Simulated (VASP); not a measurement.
Computed with PBE GGA, VASP's PBE PAW potentials (set 64) (plane waves; VASP).

VASP input:

KPOINTS:
```
Regular mesh
0
Gamma
1 1 1
0 0 0
```

File POSCAR:
```
Ga36N35O
1
    4.8683178927    -8.4321738171     0.0000000000
    4.8683178927     8.4321738171     0.0000000000
    0.0000000000     0.0000000000    10.5562839806
Ga N O
36 35 1
Direct
  0.2219140323   0.1107658829   0.2504192839
  0.1109600185   0.2220465469   0.0006454632
  0.2212622865   0.1106079895   0.7504483335
  0.1109412388   0.2221382440   0.5003467147
  0.2218973917   0.4441012868   0.2505071496
  0.1111870718   0.5556100989   0.0002846237
  0.2213465616   0.4437861627   0.7504823674
  0.1110607857   0.5555145670   0.5003216507
  0.2221527747   0.7776343500   0.2502984411
  0.1111897276   0.8887773465   0.0001112276
  0.2221718398   0.7776877784   0.7499779524
  0.1111037844   0.8887692881   0.5002361399
  0.5554277102   0.1106506307   0.2504737749
  0.4442303381   0.2216882433   0.9994124809
  0.5555806883   0.1104606735   0.7505705815
  0.4419292331   0.2176416031   0.5017064919
  0.5557290065   0.4441589089   0.2430106853
  0.4441255321   0.5555379378   0.9994919321
  0.5554050663   0.4442438153   0.7505684709
  0.4421779113   0.5574017089   0.5016747861
  0.5553956376   0.7774948291   0.2504555510
  0.4444049986   0.8887887379   0.0004480928
  0.5556092339   0.7781576598   0.7506059536
  0.4438137766   0.8884809285   0.5001761830
  0.8885380268   0.1109100392   0.2506363908
  0.7777966942   0.2222077411   0.0006330109
  0.8884360037   0.1108864832   0.7503023586
  0.7771446603   0.2221890042   0.5004144177
  0.8891636527   0.4445055016   0.2504046297
  0.7782735870   0.5558313471   0.9993577003
  0.8891847616   0.4440847669   0.7505516412
  0.7825630776   0.5579438391   0.5016930705
  0.8891404905   0.7780260116   0.2504583234
  0.7777293627   0.8888093556   0.0006177725
  0.8891040450   0.7783996253   0.7504300111
  0.7772713793   0.8884227240   0.5003440350
  0.2210961753   0.1101396368   0.4387485792
  0.1108777996   0.2219525275   0.1889594552
  0.2220497502   0.1110592393   0.9385342083
  0.1106077324   0.2218405675   0.6885049663
  0.2212250788   0.4442021290   0.4388444860
  0.1111419034   0.5552818082   0.1884968559
  0.2219349072   0.4440764765   0.9386135503
  0.1110725543   0.5554212653   0.6886772709
  0.2217663754   0.7774761193   0.4386301715
  0.1110559738   0.8888275128   0.1884022029
  0.2222860724   0.7777346543   0.9383368636
  0.1110594579   0.8887594710   0.6885667359
  0.5550320418   0.1099955161   0.4388430720
  0.4439110312   0.2210907651   0.1873956747
  0.5556492656   0.1109070047   0.9386808482
  0.4438616045   0.2213394845   0.6899021199
  0.4439572213   0.5553693498   0.1875626871
  0.5556144433   0.4442828196   0.9387419796
  0.4439277438   0.5556194163   0.6900137681
  0.5550960050   0.7781827087   0.4388068876
  0.4445426415   0.8886687904   0.1886203850
  0.5556413686   0.7777616306   0.9387769980
  0.4442301399   0.8886055048   0.6886287835
  0.8883069137   0.1108792636   0.4390077123
  0.7775556563   0.2223399796   0.1889967446
  0.8887313763   0.1110317821   0.9386861691
  0.7774862429   0.2221617059   0.6885851855
  0.8895526043   0.4443554890   0.4387788463
  0.7787522722   0.5560206283   0.1873615764
  0.8889521309   0.4443609075   0.9386598609
  0.7783074452   0.5557529230   0.6899479509
  0.8896186925   0.7785861410   0.4387314642
  0.7775366107   0.8885347076   0.1889423380
  0.8889282768   0.7778997026   0.9384866719
  0.7774337124   0.8886948378   0.6885182037
  0.5561783913   0.4442698762   0.4334950330
```

**INCAR**
```
! general
SYSTEM      =  Ga36N35O
PREC        =  Normal
ENCUT       =  400
LREAL       =  Auto   ! projection in real space or not
LASPH       =  .TRUE.
ISYM        =  0
NELECT      =  291.0

! electronic loop
EDIFF       =  1E-6   ! SCF stop (eV)
NELM        =  100
NELMIN      =  4
ALGO        =  Fast
LMAXMIX     =  4   ! l cut-off of mixed one-centre charges

! smearing
ISMEAR      =  0   ! Gaussian
SIGMA       =  0.05   ! width (eV)

! functional
GGA         =  PE   ! PBE

! spin
ISPIN       =  2   ! spin-polarised
MAGMOM      =  72*0.0139
NUPDOWN     =  1

! output
LWAVE       =  .TRUE.
LCHARG      =  .FALSE.
LORBIT      =  11

! other
LHYPERFINE  =  .TRUE.
```

POTCAR, in this order: Ga N O (PBE.64 set). Program: vasp_gam. Read from the step before: WAVECAR.

Output

File OSZICAR:
```
       N       E                     dE             d eps       ncg     rms          rms(c)
DAV:   1    -0.421843517780E+03   -0.42184E+03   -0.32682E-06   680   0.485E-03    0.123E-03
RMM:   2    -0.421843517723E+03    0.56243E-07   -0.72752E-07   468   0.203E-03    0.841E-04
RMM:   3    -0.421843517682E+03    0.41749E-07   -0.17645E-07   412   0.835E-04    0.297E-04
RMM:   4    -0.421843517682E+03   -0.28376E-09   -0.66299E-08   238   0.528E-04
   1 F= -.42184352E+03 E0= -.42184352E+03  d E =-.102919E-11  mag=     1.0000
```

### OUTCAR
```
------------------------ aborting loop because EDIFF is reached ----------------------------------------
  FORCE on cell =-STRESS in cart. coord.  units (eV):
  Direction    XX          YY          ZZ          XY          YZ          ZX
  --------------------------------------------------------------------------------------
  Total       23.6358038     23.9977419     14.9723483     -0.0354522      0.0269821     -0.0404295
  in kB       43.6939613     44.3630524     27.6783989     -0.0655382      0.0498800     -0.0747394
  external PRESSURE =      38.5784709 kB  Pullay stress =       0.0000000 kB
  volume of cell :      866.68
      direct lattice vectors                 reciprocal lattice vectors
     4.868317893 -8.432173817  0.000000000     0.102704879 -0.059296690  0.000000000
     4.868317893  8.432173817  0.000000000     0.102704879  0.059296690  0.000000000
     0.000000000  0.000000000 10.556283981     0.000000000  0.000000000  0.094730305
 POSITION                                       TOTAL-FORCE (eV/Angst)
 -----------------------------------------------------------------------------------
      1.61959     -0.93722      2.64350        -0.006299      0.001472     -0.001387
      1.62118      0.93670      0.00681         0.011350      0.002739     -0.007910
      1.61565     -0.93306      7.92195        -0.000081     -0.005236     -0.003862
      1.62154      0.93763      5.28180        -0.000355     -0.011493      0.009472
      3.24229      1.87366      2.64442         0.000109      0.004828     -0.003522
      3.24618      3.74745      0.00300         0.000942     -0.005953      0.001867
      3.23808      1.87565      7.92230        -0.001601      0.005751     -0.004290
      3.24510      3.74771      5.28154         0.001949      0.006359      0.004360
      4.86728      4.68392      2.64222        -0.004492     -0.000837     -0.002547
      4.86816      6.55675      0.00117        -0.002368      0.000729      0.005643
      4.86763      4.68421      7.91698        -0.005642      0.003035      0.002010
      4.86770      6.55741      5.28063        -0.006396     -0.006734     -0.000796
      3.24268     -3.75044      2.64407         0.000761      0.003434      0.000713
      3.24190     -1.87651     10.55008        -0.006567     -0.002001      0.000726
      3.24250     -3.75333      7.92324         0.005559      0.003295     -0.005699
      3.21100     -1.89123      5.29616        -0.004246      0.012037     -0.008824
      4.86777     -0.94078      2.56529        -0.006561     -0.004368      0.026871
      4.86668      0.93945     10.55092        -0.004147      0.003160     -0.005561
      4.86661     -0.93733      7.92321        -0.002142     -0.003639     -0.014671
      4.86627      0.97159      5.29582        -0.003061      0.000640      0.001281
      6.48893      1.87278      2.64388         0.000757      0.005556      0.007621
      6.49041      3.74712      0.00473         0.000902      0.008235     -0.005026
      6.49320      1.87657      7.92361        -0.001414     -0.000217      0.000852
      6.48603      3.74951      5.28000        -0.000349     -0.004820      0.004935
      4.86563     -6.55709      2.64579         0.005132     -0.004274     -0.008449
      4.86834     -4.68482      0.00668        -0.003076      0.023429      0.002056
      4.86502     -6.55643      7.92040         0.005170     -0.005527      0.002843
      4.86507     -4.67948      5.28252         0.009739     -0.018368      0.003191
      6.49273     -3.74943      2.64334        -0.009777     -0.008326      0.005830
      6.49485     -1.87567     10.54950        -0.009207     -0.000610      0.003770
      6.49078     -3.75316      7.92304        -0.006794      0.003119     -0.002312
      6.52601     -1.89403      5.29601        -0.015257      0.010580     -0.007190
      8.11630     -0.93694      2.64391        -0.005834     -0.005836     -0.011392
      8.11324      0.93665      0.00652         0.027820     -0.001930     -0.004254
      8.11794     -0.93348      7.92175        -0.001897     -0.003903      0.001618
      8.10913      0.93725      5.28177         0.007040     -0.000658      0.011547
      1.61256     -0.93560      4.63155         0.003103     -0.001177     -0.000651
      1.62032      0.93660      1.99471         0.009928     -0.008793      0.006956
      1.62168     -0.93589      9.90743        -0.002372     -0.001793      0.003343
      1.61846      0.93793      7.26805         0.006186      0.002664     -0.005611
      3.23951      1.88018      4.63257         0.004051      0.003258     -0.002296
      3.24436      3.74506      1.98983        -0.000814      0.003287      0.006808
      3.24236      1.87314      9.90827         0.010756     -0.000962     -0.000882
      3.24470      3.74683      7.26987         0.000049      0.006395     -0.008782
      4.86463      4.68584      4.63030         0.010923     -0.010275      0.003922
      4.86775      6.55830      1.98883        -0.001399      0.001913      0.002582
      4.86842      4.68364      9.90535        -0.001378     -0.004267      0.007027
      4.86744      6.55770      7.26871        -0.011068      0.000030     -0.002864
      3.23757     -3.75263      4.63255         0.003160     -0.006371     -0.006974
      3.23744     -1.87886      1.97820         0.015589      0.012210      0.012613
      3.24501     -3.75014      9.90898         0.002661      0.006423     -0.005853
      3.23841     -1.87635      7.28280         0.002824     -0.000501      0.014476
      4.86504      0.93945      1.97996         0.008198      0.007409     -0.002549
      4.86782     -0.93877      9.90963        -0.000839      0.014194      0.010757
      4.86611      0.94180      7.28398        -0.002676     -0.001856      0.002735
      6.49082      1.88111      4.63217         0.008372     -0.000574     -0.003803
      6.49050      3.74495      1.99113        -0.003610      0.000103      0.005419
      6.49143      1.87296      9.91000        -0.012482      0.000946     -0.012277
      6.48867      3.74705      7.26936         0.001488      0.002403     -0.015294
      4.86436     -6.55541      4.63429         0.011539     -0.010281     -0.009556
      4.86781     -4.68168      1.99510        -0.006608     -0.009836     -0.000608
      4.86716     -6.55770      9.90904        -0.003312     -0.009656      0.001862
      4.86660     -4.68259      7.26890        -0.004297     -0.007827     -0.007692
      6.49389     -3.75398      4.63187         0.000174     -0.013068     -0.001104
      6.49810     -1.87811      1.97784        -0.016746      0.012077      0.010330
      6.49099     -3.74887      9.90876        -0.007735     -0.006734     -0.006813
      6.49463     -1.87662      7.28329         0.003681      0.002510     -0.003206
      8.12135     -0.93625      4.63137         0.004281      0.004904      0.008940
      8.11096      0.93596      1.99453        -0.002993      0.000388      0.005516
      8.11465     -0.93621      9.90693         0.000980      0.007200      0.004048
      8.11124      0.93817      7.26819         0.004803     -0.005782     -0.005519
      4.87050     -0.94363      4.57610        -0.004086      0.007769     -0.004519
 -----------------------------------------------------------------------------------
    total drift:                                0.114862      0.059930     -0.046157
  FREE ENERGIE OF THE ION-ELECTRON SYSTEM (eV)
  ---------------------------------------------------
  free  energy   TOTEN  =      -421.8435176819 eV

  energy  without entropy=     -421.8435176819  energy(sigma->0) =     -421.84351768

 total charge

# of ion       s       p       d       tot
------------------------------------------
    1        1.006   1.347   0.358   2.711
    2        1.004   1.349   0.358   2.711
    3        1.005   1.356   0.361   2.722
    4        1.001   1.349   0.359   2.709
    5        1.006   1.347   0.358   2.711
    6        1.005   1.351   0.359   2.714
    7        1.005   1.355   0.360   2.721
    8        1.014   1.365   0.362   2.740
    9        1.010   1.346   0.357   2.713
   10        1.005   1.351   0.359   2.714
   11        1.005   1.353   0.360   2.719
   12        1.014   1.366   0.362   2.742
...
```
(Selected blocks of OUTCAR.)

### OUTCAR
```
 val. band max:        5.9704461942   @ k =   0.0000   0.0000   0.0000

 cond. band min:       6.1652266613   @ k =   0.0000   0.0000   0.0000


 Fermi energy:         6.2120943927

 spin component 1

 k-point     1 :       0.0000    0.0000    0.0000
  band No.  band energies     occupation
      1     -15.6555      1.00000
      2     -12.8417      1.00000
      3     -12.0366      1.00000
      4     -11.9814      1.00000
      5     -11.6381      1.00000
      6     -11.6366      1.00000
      7     -11.6180      1.00000
      8     -11.6178      1.00000
      9     -11.5972      1.00000
     10     -11.4460      1.00000
     11     -10.9737      1.00000
     12     -10.9729      1.00000
     13     -10.9711      1.00000
     14     -10.9655      1.00000
     15     -10.9643      1.00000
     16     -10.9580      1.00000
     17     -10.9578      1.00000
     18     -10.9322      1.00000
     19     -10.9315      1.00000
     20     -10.9278      1.00000
     21     -10.9238      1.00000
     22     -10.7426      1.00000
     23     -10.5109      1.00000
     24     -10.2486      1.00000
     25     -10.2312      1.00000
     26     -10.2306      1.00000
     27     -10.1977      1.00000
     28     -10.1955      1.00000
     29     -10.1916      1.00000
     30     -10.1913      1.00000
     31     -10.1259      1.00000
     32     -10.0949      1.00000
     33     -10.0945      1.00000
     34     -10.0766      1.00000
     35     -10.0764      1.00000
     36     -10.0574      1.00000
     37      -4.1512      1.00000
     38      -3.4537      1.00000
     39      -3.4120      1.00000
     40      -3.4041      1.00000
     41      -3.3349      1.00000
     42      -3.2545      1.00000
     43      -3.1773      1.00000
     44      -3.1746      1.00000
     45      -3.1141      1.00000
     46      -3.1129      1.00000
     47      -3.1123      1.00000
     48      -2.9594      1.00000
     49      -2.9099      1.00000
...
```

At this cut-off the stress carries a Pulay error, which pulls relaxed volumes low. The cell is charged, with a uniform compensating background.  The supercell is sampled at Γ alone, which is coarse: total energies, pressure and levels can be off, energies of defects by several tenths of an eV.

The cell is a supercell with a defect, built from GaN (wurtzite): O_N, charge -2. The donor's own electron and the two added ones fill levels above GaN's valence bands, so the printed "val. band max" and "cond. band min" are only the highest filled and lowest empty levels, and their difference is not the gap of GaN.
